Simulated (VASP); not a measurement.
Output of a VASP run:

**OSZICAR**
```
       N       E                     dE             d eps       ncg     rms          rms(c)
DAV:   1    -0.305706007685E+02   -0.30571E+02   -0.17648E+00   572   0.837E+00    0.258E+00
DAV:   2    -0.305344061439E+02    0.36195E-01   -0.18560E-01   614   0.312E+00    0.179E+00
DAV:   3    -0.305389012992E+02   -0.44952E-02   -0.59299E-02   632   0.120E+00    0.120E+00
DAV:   4    -0.305373425440E+02    0.15588E-02   -0.50044E-03   650   0.552E-01    0.652E-01
DAV:   5    -0.305372301953E+02    0.11235E-03   -0.24831E-03   656   0.296E-01    0.361E-01
DAV:   6    -0.305371741399E+02    0.56055E-04   -0.18642E-04   674   0.888E-02    0.217E-01
DAV:   7    -0.305371537258E+02    0.20414E-04   -0.97068E-05   668   0.572E-02    0.131E-01
DAV:   8    -0.305371523974E+02    0.13283E-05   -0.13468E-05   668   0.270E-02    0.757E-02
DAV:   9    -0.305371535393E+02   -0.11418E-05   -0.35048E-06   558   0.159E-02    0.439E-02
DAV:  10    -0.305371553239E+02   -0.17846E-05   -0.12220E-06   430   0.883E-03    0.257E-02
DAV:  11    -0.305371566990E+02   -0.13751E-05   -0.66403E-07   442   0.544E-03    0.151E-02
DAV:  12    -0.305371576388E+02   -0.93977E-06   -0.29671E-07   436   0.349E-03
   1 F= -.30537158E+02 E0= -.30537158E+02  d E =-.473149E-16
       N       E                     dE             ncg
```

### OUTCAR
```
------------------------ aborting loop because EDIFF is reached ----------------------------------------
  FORCE on cell =-STRESS in cart. coord.  units (eV):
  Direction    XX          YY          ZZ          XY          YZ          ZX
  --------------------------------------------------------------------------------------
  Total       -0.3151858     -0.3151857     -1.5539911      0.0000000      0.0000000     -0.0000000
  in kB       -3.3581052     -3.3581046    -16.5567932      0.0000000      0.0000000     -0.0000000
  external PRESSURE =      -7.7576677 kB  Pullay stress =       0.0000000 kB
  volume of cell :      150.38
      direct lattice vectors                 reciprocal lattice vectors
     5.748757357  0.000000000  0.000000000     0.173950636  0.100430456  0.000000000
    -2.874378678  4.978569471  0.000000000     0.000000000  0.200860911  0.000000000
     0.000000000  0.000000000  5.254172478     0.000000000  0.000000000  0.190324928
 POSITION                                       TOTAL-FORCE (eV/Angst)
 -----------------------------------------------------------------------------------
     -0.00000      3.31905      1.42285        -0.000000      0.000000      0.003682
      2.87438      1.65952      3.83132         0.000000     -0.000000     -0.003682
      0.00000      0.00000      0.00000         0.000000      0.000000      0.000000
      0.00000      0.00000      1.99010         0.000000      0.000000      1.008655
      0.00000      0.00000      3.26407         0.000000      0.000000     -1.008655
 -----------------------------------------------------------------------------------
    total drift:                               -0.000000      0.000023     -0.000036
  FREE ENERGIE OF THE ION-ELECTRON SYSTEM (eV)
  ---------------------------------------------------
  free  energy   TOTEN  =       -30.5371576388 eV

  energy  without entropy=      -30.5371576388  energy(sigma->0) =      -30.53715764

  exchange ACFDT corr.  =         0.00000000  see jH, gK, PRB 81, 115126
```
(Selected blocks of OUTCAR.)

### POSCAR
```
Cs2PtC2
1
    5.7487573568     0.0000000000     0.0000000000
   -2.8743786785     4.9785694712     0.0000000000
    0.0000000000     0.0000000000     5.2541724775
Cs Pt C
2 1 2
Direct
  0.3333330000   0.6666670000   0.2708041777
  0.6666670000   0.3333330000   0.7291958223
  0.0000000000   0.0000000000   0.0000000000
  0.0000000000   0.0000000000   0.3787660267
  0.0000000000   0.0000000000   0.6212339733
```

Question: Reconstruct the remaining input files.

Answer: Several could match; the one computed here: the input of the run itself, HSE06 screened hybrid, plane waves, VASP's PBE PAW potentials (set 64).

### INCAR
```
SYSTEM = Cs2PtC2
PREC = Accurate
ENCUT = 500
EDIFF = 1E-6
NELM = 60
ALGO = Normal
LREAL = .FALSE.
LASPH = .TRUE.
ISMEAR = 0
SIGMA = 0.05
GGA = PE
HFSCREEN = 0.2
AEXX = 0.25
LHFCALC = .TRUE.
PRECFOCK = Fast
ISYM = 3
LMAXMIX = 6
LWAVE = .FALSE.
LCHARG = .FALSE.
ISIF = 2
```

KPOINTS_OPT:
```
named points and PBE's band edges
8
Reciprocal
  0.000000   0.000000   0.000000 1 ! GAMMA
  0.000000   0.000000   0.500000 1 ! A
  0.333330   0.333330   0.000000 1 ! K
  0.333330   0.333330   0.500000 1 ! H
  0.500000   0.000000   0.000000 1 ! M
  0.500000   0.000000   0.500000 1 ! L
  0.444440   0.000000   0.500000 1 ! near an edge
  0.000000   0.000000   0.444440 1 ! near an edge
```

**KPOINTS**
```
Automatic mesh
0
Gamma
4 4 4
0 0 0
```

POTCAR, in this order: Cs_sv Pt C (PBE.64 set). Program: vasp_std. Read from the step before: WAVECAR.

The structure comes from a computed database's Cs2PtC2 entry (P-3m1); how it stands against other phases isn't given here. It was relaxed first.
